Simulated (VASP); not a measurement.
# Al on the Si site in a supercell of Si, part 2 of 5

Wanted: what Al on the Si site costs in Si and how the lattice relaxes round it.

VASP 6.6.1, plane waves and PAW; the level of theory is named at each step.

So far. Step 2 (Relaxing the host crystal): The run ended after 2 ionic steps, 0.000 eV below its first step, once forces and stress met EDIFFG = -0.02. The relaxed cell has a = 5.439 Å (conventional setting).

### Step 3. Screening in the host

Level of this step: PBEsol; plane waves and PAW (Si) (VASP).

Charged cells interact with their images through the host's screening, so the correction needs its dielectric constant.

Input file INCAR:

```
SYSTEM = Si
PREC = Accurate
ENCUT = 300
EDIFF = 1E-08
NELM = 120
ISMEAR = 0
SIGMA = 0.05
LREAL = .FALSE.
ALGO = Normal
GGA = PS
NBANDS = 10
LWAVE = .FALSE.
LCHARG = .FALSE.
KPAR = 8
LEPSILON = .TRUE.
IBRION = 8
NSW = 1
```

Input file POSCAR:

```
Si
1.0
    0.0000000000      2.7193632736      2.7193632736
    2.7193632736      0.0000000000      2.7193632736
    2.7193632736      2.7193632736      0.0000000000
Si
2
Direct
    0.0000000000      0.0000000000      0.0000000000
    0.2500000000      0.2500000000      0.2500000000
```

Input file KPOINTS:

```
Automatic mesh
0
Gamma
7 7 7
0 0 0
```

Potentials, in the order of the species: Si (PBE family, release 64).

Started as:

```sh
$ mpirun -np 8 vasp_std
```

What it wrote:

```text
[banner, memory and clock lines left out]
running    8 mpi-ranks, on    1 nodes
 distrk:  each k-point on    1 cores,    8 groups
 distr:  one band on    1 cores,    1 groups

 POSCAR found type information on POSCAR Si
 POSCAR found :  1 types and       2 ions
 [... a notice as in an earlier step ...]

 [... a notice as in an earlier step ...]

 LDA part: xc-table for (Slater+PW92), standard interpolation
 POSCAR, INCAR and KPOINTS ok, starting setup
 FFT: planning ... GRIDC
 FFT: planning ... GRID_SOFT
 FFT: planning ... GRID
 WAVECAR not read
 entering main loop
       N       E                     dE             d eps       ncg     rms          rms(c)
DAV:   1     0.580442362888E+00    0.58044E+00   -0.22958E+03   400   0.393E+02
DAV:   2    -0.114049266290E+02   -0.11985E+02   -0.11470E+02   608   0.650E+01
DAV:   3    -0.116983126694E+02   -0.29339E+00   -0.29293E+00   502   0.917E+00
DAV:   4    -0.117001602927E+02   -0.18476E-02   -0.18474E-02   512   0.911E-01
DAV:   5    -0.117001734239E+02   -0.13131E-04   -0.13131E-04   490   0.646E-02    0.506E+00
DAV:   6    -0.115470455748E+02    0.15313E+00   -0.85812E-02   460   0.126E+00    0.303E+00
DAV:   7    -0.114770187677E+02    0.70027E-01   -0.15309E-01   460   0.176E+00    0.186E-01
DAV:   8    -0.114775510598E+02   -0.53229E-03   -0.51007E-03   454   0.425E-01    0.788E-02
DAV:   9    -0.114776094236E+02   -0.58364E-04   -0.87788E-05   534   0.626E-02    0.537E-02
DAV:  10    -0.114776203482E+02   -0.10925E-04   -0.10232E-05   460   0.185E-02    0.771E-03
DAV:  11    -0.114776200521E+02    0.29619E-06   -0.42857E-07   524   0.348E-03    0.216E-03
DAV:  12    -0.114776199938E+02    0.58256E-07   -0.13084E-07   436   0.230E-03    0.182E-03
DAV:  13    -0.114776200392E+02   -0.45369E-07   -0.13005E-09   318   0.234E-04    0.150E-04
DAV:  14    -0.114776200430E+02   -0.38069E-08   -0.92200E-11   236   0.742E-05
   1 F= -.11477620E+02 E0= -.11477620E+02  d E =-.528181E-11
 Linear response reoptimize wavefunctions to high precision
DAV:   1    -0.114776200462E+02   -0.31882E-08   -0.21948E-11   264   0.302E-05
DAV:   2    -0.114776200462E+02   -0.50250E-10   -0.36170E-12   230   0.109E-05
 Linear response G [H, r] |phi>, progress :
  Direction:   1
       N       E                     dE             d eps       ncg     rms
RMM:   1    -0.449336679515E+02   -0.44934E+02   -0.16989E+01  1003   0.426E+01
RMM:   2    -0.352998671761E+02    0.96338E+01   -0.33937E+00   650   0.107E+01
RMM:   3    -0.352761868827E+02    0.23680E-01   -0.80184E-02   649   0.159E+00
RMM:   4    -0.352752692492E+02    0.91763E-03   -0.16593E-03   681   0.240E-01
RMM:   5    -0.352752592015E+02    0.10048E-04   -0.57976E-05   679   0.401E-02
RMM:   6    -0.352752583290E+02    0.87255E-06   -0.29174E-06   705   0.739E-03
RMM:   7    -0.352752576341E+02    0.69489E-06   -0.86132E-07   690   0.139E-03
RMM:   8    -0.352752575598E+02    0.74228E-07   -0.27489E-05   661   0.296E-04
RMM:   9    -0.352752583927E+02   -0.83292E-06    0.72209E-06   506   0.928E-05
RMM:  10    -0.352752583985E+02   -0.57898E-08   -0.11783E-06   435   0.597E-05
RMM:  11    -0.352752583996E+02   -0.10368E-08   -0.22764E-06   379   0.576E-05
RMM:  12    -0.352752583999E+02   -0.31134E-09   -0.29869E-06   309   0.578E-05
RMM:  13    -0.352752583997E+02    0.19403E-09   -0.29193E-06   269   0.580E-05
 Linear response G [H, r] |phi>, progress :
  Direction:   2
       N       E                     dE             d eps       ncg     rms
RMM:   1    -0.432718740001E+02   -0.43272E+02   -0.44907E+01   973   0.407E+01
RMM:   2    -0.360219225702E+02    0.72500E+01   -0.25118E+00   646   0.978E+00
RMM:   3    -0.360257465712E+02   -0.38240E-02   -0.56457E-02   648   0.143E+00
RMM:   4    -0.360258790526E+02   -0.13248E-03   -0.14507E-03   688   0.223E-01
RMM:   5    -0.360258576976E+02    0.21355E-04   -0.62390E-05   682   0.384E-02
RMM:   6    -0.360258562093E+02    0.14883E-05   -0.39912E-06   706   0.711E-03
RMM:   7    -0.360258560304E+02    0.17882E-06   -0.43189E-06   713   0.140E-03
RMM:   8    -0.360258557246E+02    0.30589E-06   -0.24046E-05   676   0.295E-04
RMM:   9    -0.360258557173E+02    0.72372E-08    0.10102E-06   536   0.947E-05
RMM:  10    -0.360258557144E+02    0.29404E-08    0.52290E-07   449   0.595E-05
RMM:  11    -0.360258557168E+02   -0.24159E-08    0.21448E-06   377   0.569E-05
RMM:  12    -0.360258557157E+02    0.10563E-08   -0.37358E-07   301   0.569E-05
RMM:  13    -0.360258557152E+02    0.50396E-09   -0.11041E-06   262   0.569E-05
 Linear response G [H, r] |phi>, progress :
  Direction:   3
       N       E                     dE             d eps       ncg     rms
RMM:   1    -0.213681419794E+02   -0.21368E+02    0.11259E+02   926   0.367E+01
RMM:   2    -0.186485974755E+02    0.27195E+01   -0.21137E+00   638   0.838E+00
RMM:   3    -0.186310640394E+02    0.17533E-01   -0.64179E-02   637   0.124E+00
RMM:   4    -0.186293126315E+02    0.17514E-02   -0.16132E-03   677   0.203E-01
RMM:   5    -0.186292760916E+02    0.36540E-04   -0.57109E-05   681   0.362E-02
RMM:   6    -0.186292750748E+02    0.10168E-05   -0.10316E-06   696   0.688E-03
RMM:   7    -0.186292750364E+02    0.38306E-07    0.51808E-06   685   0.138E-03
RMM:   8    -0.186292752095E+02   -0.17301E-06    0.30603E-06   649   0.311E-04
RMM:   9    -0.186292750372E+02    0.17229E-06    0.71477E-06   531   0.974E-05
RMM:  10    -0.186292750300E+02    0.72039E-08   -0.50282E-06   425   0.565E-05
RMM:  11    -0.186292750284E+02    0.15534E-08   -0.27627E-06   332   0.523E-05
RMM:  12    -0.186292750285E+02   -0.50573E-10   -0.27878E-06   280   0.520E-05
RMM:  13    -0.186292750273E+02    0.11626E-08   -0.18421E-06   254   0.520E-05
 Linear response to external field (no local field effect), progress :
  Direction:   1
       N       E                     dE             d eps       ncg     rms          rms(c)
RMM:   1    -0.207792816299E+01   -0.20779E+01   -0.10645E+01   879   0.414E+00
RMM:   2    -0.215227742644E+01   -0.74349E-01   -0.24686E-02   640   0.781E-01
RMM:   3    -0.215257905818E+01   -0.30163E-03   -0.25842E-04   645   0.731E-02
RMM:   4    -0.215258094479E+01   -0.18866E-05   -0.27298E-06   660   0.896E-03
RMM:   5    -0.215258096686E+01   -0.22069E-07   -0.40591E-08   657   0.105E-03
RMM:   6    -0.215258096719E+01   -0.32518E-09   -0.11179E-09   604   0.149E-04
 change of polarisation eV/A/(eV/A) component  1 :     4.305     2.611     0.524
 dielectric tensor                  component  1 :    20.370    11.748     2.358
 Linear response to external field (no local field effect), progress :
  Direction:   2
       N       E                     dE             d eps       ncg     rms          rms(c)
RMM:   1    -0.208328351428E+01   -0.20833E+01   -0.10610E+01   880   0.415E+00
RMM:   2    -0.215921695777E+01   -0.75933E-01   -0.24017E-02   636   0.760E-01
RMM:   3    -0.215950467413E+01   -0.28772E-03   -0.24525E-04   648   0.698E-02
RMM:   4    -0.215950645521E+01   -0.17811E-05   -0.25718E-06   668   0.848E-03
RMM:   5    -0.215950647535E+01   -0.20142E-07   -0.37327E-08   657   0.996E-04
RMM:   6    -0.215950647569E+01   -0.34043E-09   -0.10740E-09   599   0.139E-04
 change of polarisation eV/A/(eV/A) component  2 :     2.611     4.319    -0.552
 dielectric tensor                  component  2 :    11.748    20.432    -2.484
 Linear response to external field (no local field effect), progress :
  Direction:   3
       N       E                     dE             d eps       ncg     rms          rms(c)
RMM:   1    -0.753783736453E+00   -0.75378E+00   -0.38804E+00   858   0.280E+00
RMM:   2    -0.775752018550E+00   -0.21968E-01   -0.10167E-02   632   0.512E-01
RMM:   3    -0.775886143564E+00   -0.13413E-03   -0.95085E-05   643   0.488E-02
RMM:   4    -0.775886869823E+00   -0.72626E-06   -0.11386E-06   666   0.603E-03
RMM:   5    -0.775886879921E+00   -0.10098E-07   -0.19252E-08   656   0.746E-04
RMM:   6    -0.775886880043E+00   -0.12144E-09   -0.72178E-10   561   0.110E-04
 change of polarisation eV/A/(eV/A) component  3 :     0.524    -0.552     1.552
 dielectric tensor                  component  3 :     2.358    -2.484     7.982
 Linear response to external field, progress :
  Direction:   1
       N       E                     dE             d eps       ncg     rms          rms(c)
RMM:   1    -0.164079719234E+01   -0.16408E+01   -0.84031E+00  1726   0.367E+00
RMM:   2    -0.169573889897E+01   -0.54942E-01   -0.19852E-02  1268   0.679E-01    0.164E+00
RMM:   3    -0.164838989003E+01    0.47349E-01   -0.23455E-02  1260   0.746E-01    0.909E-01
RMM:   4    -0.169247749924E+01   -0.44088E-01   -0.25001E-02  1271   0.792E-01    0.167E-01
RMM:   5    -0.170899759462E+01   -0.16520E-01   -0.78742E-04  1270   0.178E-01    0.351E-02
RMM:   6    -0.170971289085E+01   -0.71530E-03   -0.16694E-05  1317   0.254E-02    0.175E-02
RMM:   7    -0.171018884187E+01   -0.47595E-03   -0.36622E-06  1294   0.127E-02    0.142E-03
RMM:   8    -0.171020421166E+01   -0.15370E-04   -0.67776E-08  1381   0.138E-03    0.430E-04
RMM:   9    -0.171020846919E+01   -0.42575E-05   -0.20882E-08  1348   0.697E-04    0.137E-04
RMM:  10    -0.171021050106E+01   -0.20319E-05   -0.32048E-08  1229   0.947E-05    0.408E-05
RMM:  11    -0.171021002921E+01    0.47184E-06   -0.95112E-11   671   0.195E-05    0.756E-06
 change of polarisation eV/A/(eV/A) component  1 :     3.221     1.824     0.452
 dielectric tensor                  component  1 :    15.490     8.205     2.034
 Linear response to external field, progress :
  Direction:   2
       N       E                     dE             d eps       ncg     rms          rms(c)
RMM:   1    -0.163812975089E+01   -0.16381E+01   -0.83765E+00  1738   0.371E+00
RMM:   2    -0.169575139462E+01   -0.57622E-01   -0.19408E-02  1269   0.683E-01    0.164E+00
RMM:   3    -0.164839366845E+01    0.47358E-01   -0.23446E-02  1265   0.746E-01    0.909E-01
RMM:   4    -0.169247856996E+01   -0.44085E-01   -0.25003E-02  1275   0.792E-01    0.167E-01
RMM:   5    -0.170899273808E+01   -0.16514E-01   -0.78743E-04  1277   0.178E-01    0.351E-02
RMM:   6    -0.170971401911E+01   -0.72128E-03   -0.16717E-05  1323   0.255E-02    0.176E-02
RMM:   7    -0.171018896974E+01   -0.47495E-03   -0.36678E-06  1298   0.127E-02    0.142E-03
RMM:   8    -0.171020431839E+01   -0.15349E-04   -0.66478E-08  1388   0.139E-03    0.432E-04
RMM:   9    -0.171020856357E+01   -0.42452E-05   -0.11663E-08  1352   0.697E-04    0.138E-04
RMM:  10    -0.171021060567E+01   -0.20421E-05   -0.20767E-10  1230   0.950E-05    0.406E-05
RMM:  11    -0.171021013519E+01    0.47048E-06   -0.15449E-10   676   0.196E-05    0.755E-06
 change of polarisation eV/A/(eV/A) component  2 :     1.767     3.221    -0.421
 dielectric tensor                  component  2 :     7.950    15.490    -1.894
 Linear response to external field, progress :
  Direction:   3
       N       E                     dE             d eps       ncg     rms          rms(c)
RMM:   1    -0.163606851344E+01   -0.16361E+01   -0.83559E+00  1739   0.371E+00
RMM:   2    -0.169574988509E+01   -0.59681E-01   -0.19548E-02  1269   0.685E-01    0.164E+00
RMM:   3    -0.164839373947E+01    0.47356E-01   -0.23447E-02  1265   0.746E-01    0.909E-01
RMM:   4    -0.169247880410E+01   -0.44085E-01   -0.25003E-02  1275   0.792E-01    0.167E-01
RMM:   5    -0.170899287427E+01   -0.16514E-01   -0.78745E-04  1278   0.178E-01    0.351E-02
RMM:   6    -0.170971394121E+01   -0.72107E-03   -0.16719E-05  1323   0.255E-02    0.175E-02
RMM:   7    -0.171018895351E+01   -0.47501E-03   -0.36673E-06  1301   0.127E-02    0.142E-03
RMM:   8    -0.171020430626E+01   -0.15353E-04   -0.64719E-08  1385   0.139E-03    0.432E-04
RMM:   9    -0.171020855322E+01   -0.42470E-05   -0.14575E-10  1347   0.697E-04    0.138E-04
RMM:  10    -0.171021059508E+01   -0.20419E-05    0.42234E-08  1234   0.950E-05    0.406E-05
RMM:  11    -0.171021012571E+01    0.46937E-06   -0.15448E-10   680   0.195E-05    0.755E-06
 change of polarisation eV/A/(eV/A) component  3 :     0.396     0.950     3.221
 dielectric tensor                  component  3 :     1.782     4.273    15.490
 Linear response DOF=           1
 Linear response progress:
  Degree of freedom:   1/  1
       N       E                     dE             d eps       ncg     rms          rms(c)
RMM:   1    -0.191972736228E-01   -0.19197E-01    0.12071E-02  2935   0.835E-01
RMM:   2    -0.172189714447E-01    0.19783E-02   -0.15196E-03  1988   0.165E-01    0.922E-02
RMM:   3    -0.171452734197E-01    0.73698E-04   -0.24503E-04  2078   0.315E-02    0.535E-02
RMM:   4    -0.172576829764E-01   -0.11241E-03   -0.10933E-04  2055   0.302E-02    0.595E-03
RMM:   5    -0.172236364757E-01    0.34047E-04    0.10264E-05  2118   0.658E-03    0.185E-03
RMM:   6    -0.172233526208E-01    0.28385E-06    0.23666E-06  2160   0.844E-04    0.121E-03
RMM:   7    -0.172226150446E-01    0.73758E-06   -0.52936E-08  2145   0.457E-04    0.504E-05
RMM:   8    -0.172227162924E-01   -0.10125E-06   -0.56210E-08  2229   0.553E-05    0.286E-05
RMM:   9    -0.172226790513E-01    0.37241E-07   -0.46872E-08  2201   0.302E-05    0.431E-06
RMM:  10    -0.172226839296E-01   -0.48784E-08   -0.10182E-07  2287   0.744E-06    0.510E-06
RMM:  11    -0.172226724670E-01    0.11463E-07   -0.34799E-08  2021   0.381E-06    0.389E-07
RMM:  12    -0.172226712674E-01    0.11996E-08   -0.90970E-09  1370   0.229E-06    0.187E-07
 first order change of Fermi-energy   0.11134E-02
 force on displaced ion       1 direction 1 : -13.376   0.000   0.000
 Born effective charge ion    1 direction 1 :  -0.191   0.000   0.000
 Born effective charges drift removed
 Linear response finished
```

It took 56 s on 8 MPI ranks of AMD EPYC 7R43, shared host; peak memory 1.1 GiB; 7 min of CPU time.

OUTCAR, selected parts (step 3):

```text
  LATTYP: Found a face centered cubic cell.
 ALAT       =     5.4387265472

 Found     20 irreducible k-points:

   k-points           NKPTS =     20   k-points in BZ     NKDIM =     20   number of bands    NBANDS=     10

   ENCUT  =  300.0 eV  22.05 Ry    4.70 a.u.   5.43  5.43  5.43*2*pi/ulx,y,z

   NELECT =       8.0000    total number of electrons

  Total       -0.0593446     -0.0593446     -0.0593446      0.0000000      0.0000000      0.0000000
  in kB       -2.3640700     -2.3640700     -2.3640700      0.0000000      0.0000000      0.0000000
  external PRESSURE =      -2.3640700 kB  Pullay stress =       0.0000000 kB

  energy-cutoff  :      300.00
  volume of cell :       40.22
      direct lattice vectors                 reciprocal lattice vectors
     0.000000000  2.719363274  2.719363274    -0.183866571  0.183866571  0.183866571
     2.719363274  0.000000000  2.719363274     0.183866571 -0.183866571  0.183866571
     2.719363274  2.719363274  0.000000000     0.183866571  0.183866571 -0.183866571

 POSITION                                       TOTAL-FORCE (eV/Angst)
 -----------------------------------------------------------------------------------
      0.00000      0.00000      0.00000         0.000000      0.000000      0.000000
      1.35968      1.35968      1.35968        -0.000000     -0.000000     -0.000000
 -----------------------------------------------------------------------------------
    total drift:                               -0.000000     -0.000000      0.000000

 MACROSCOPIC STATIC DIELECTRIC TENSOR (including local field effects in DFT)
 ------------------------------------------------------
          15.489721     0.000000    -0.000000
           0.000000    15.489721     0.000000
           0.000000    -0.000000    15.489721
 ------------------------------------------------------

 PIEZOELECTRIC TENSOR (including local field effects)  for field in x, y, z        (C/m^2)
          XX          YY          ZZ          XY          YZ          ZX
  --------------------------------------------------------------------------------
  x    -0.00000    -0.00000     0.00000    -0.00000     0.00000     0.00000
  y     0.00000    -0.00000     0.00000     0.00000    -0.00000    -0.00000
  z     0.00000     0.00000    -0.00000     0.00000     0.00000     0.00000

 BORN EFFECTIVE CHARGES (including local field effects) (in |e|, cummulative output)
 ---------------------------------------------------------------------------------
 ion    1
    1     0.00000     0.00000     0.00000
    2     0.00000     0.00000    -0.00000
    3    -0.00000     0.00000     0.00000
 ion    2
    1    -0.00000    -0.00000     0.00000
    2     0.00000    -0.00000     0.00000
    3     0.00000     0.00000    -0.00000

 Eigenvectors and eigenvalues of the dynamical matrix
 ----------------------------------------------------

   1 f  =   15.257851 THz    95.867903 2PiTHz  508.947114 cm-1    63.101372 meV
             X         Y         Z           dx          dy          dz
      0.000000  0.000000  0.000000     0.000000   -0.707107    0.000000
      1.359682  1.359682  1.359682     0.000000    0.707107    0.000000

   2 f  =   15.257851 THz    95.867903 2PiTHz  508.947114 cm-1    63.101372 meV
             X         Y         Z           dx          dy          dz
      0.000000  0.000000  0.000000    -0.707107    0.000000    0.000000
      1.359682  1.359682  1.359682     0.707107    0.000000    0.000000

   3 f  =   15.257851 THz    95.867903 2PiTHz  508.947114 cm-1    63.101372 meV
             X         Y         Z           dx          dy          dz
      0.000000  0.000000  0.000000     0.000000    0.000000   -0.707107
      1.359682  1.359682  1.359682     0.000000    0.000000    0.707107

   4 f  =    0.000000 THz     0.000000 2PiTHz    0.000000 cm-1     0.000000 meV
             X         Y         Z           dx          dy          dz
      0.000000  0.000000  0.000000     0.707107    0.000000    0.000000
      1.359682  1.359682  1.359682     0.707107    0.000000    0.000000

   5 f  =    0.000000 THz     0.000000 2PiTHz    0.000000 cm-1     0.000000 meV
             X         Y         Z           dx          dy          dz
      0.000000  0.000000  0.000000     0.000000    0.707107    0.000000
      1.359682  1.359682  1.359682     0.000000    0.707107    0.000000

   6 f  =    0.000000 THz     0.000000 2PiTHz    0.000000 cm-1     0.000000 meV
             X         Y         Z           dx          dy          dz
      0.000000  0.000000  0.000000     0.000000    0.000000    0.707107
      1.359682  1.359682  1.359682     0.000000    0.000000    0.707107

 MACROSCOPIC STATIC DIELECTRIC TENSOR IONIC CONTRIBUTION
 ------------------------------------------------------
           0.000000     0.000000    -0.000000
           0.000000     0.000000    -0.000000
          -0.000000    -0.000000     0.000000
 ------------------------------------------------------

 ELASTIC MODULI CONTR FROM IONIC RELAXATION (kBar)
 Direction    XX          YY          ZZ          XY          YZ          ZX
 --------------------------------------------------------------------------------
 XX          -0.0000     -0.0000     -0.0000     -0.0000      0.0000      0.0000
 YY          -0.0000     -0.0000     -0.0000     -0.0000     -0.0000      0.0000
 ZZ          -0.0000     -0.0000     -0.0000      0.0000     -0.0000      0.0000
 XY          -0.0000     -0.0000      0.0000   -268.6314      0.0000      0.0000
 YZ           0.0000     -0.0000     -0.0000      0.0000   -268.6314      0.0000
 ZX           0.0000      0.0000      0.0000      0.0000      0.0000   -268.6314
 --------------------------------------------------------------------------------

 PIEZOELECTRIC TENSOR IONIC CONTR  for field in x, y, z        (C/m^2)
          XX          YY          ZZ          XY          YZ          ZX
  --------------------------------------------------------------------------------
  x    -0.00000     0.00000     0.00000     0.00000     0.00000     0.00000
  y    -0.00000    -0.00000    -0.00000    -0.00000     0.00000     0.00000
  z     0.00000     0.00000    -0.00000     0.00000    -0.00000     0.00000

[... 3 parts as in an earlier step ...]

[... 3 further parts left out ...]
```

Energies printed during the response cycles are not total energies of the cell.

This step gave:

```
pressure of the cell           : -0.2364 GPa
largest force of the cell      : 0 eV/Å
Fermi energy                   : 5.963 eV
gap on the k-mesh              : 0.4631 eV
least direct gap on the k-mesh : 2.516 eV
```

Electronic dielectric tensor with local fields:

```
15.49  0.00  0.00
 0.00 15.49  0.00
 0.00  0.00 15.49
```

The ionic part of the static dielectric tensor vanishes.

The Born effective charge vanishes on all sites.

No line of the infrared spectrum has any intensity.

The electrons screen with a mean of 15.49 and the ions add 0.00; the sum enters the correction.

(Continued in part 3 of 5.)

[Lines on the potential files, build, host, timing and source positions are cut from VASP's logs without a mark.]

[Logs are printed without paths, hosts, clocks, repeated set-up lines and the standing remarks that a program may print on its own settings, such as how far it seeks lower states.]

[Hosts, paths, dates, database ids (printed as entryN), source tags and the programs' standing remarks are cut or masked in the printed files.]

[In band tables of VASP the shares of atoms and orbitals are scaled to a sum of 1 inside the atoms' spheres.]

[Runs that stopped without an error message from VASP are left out.]
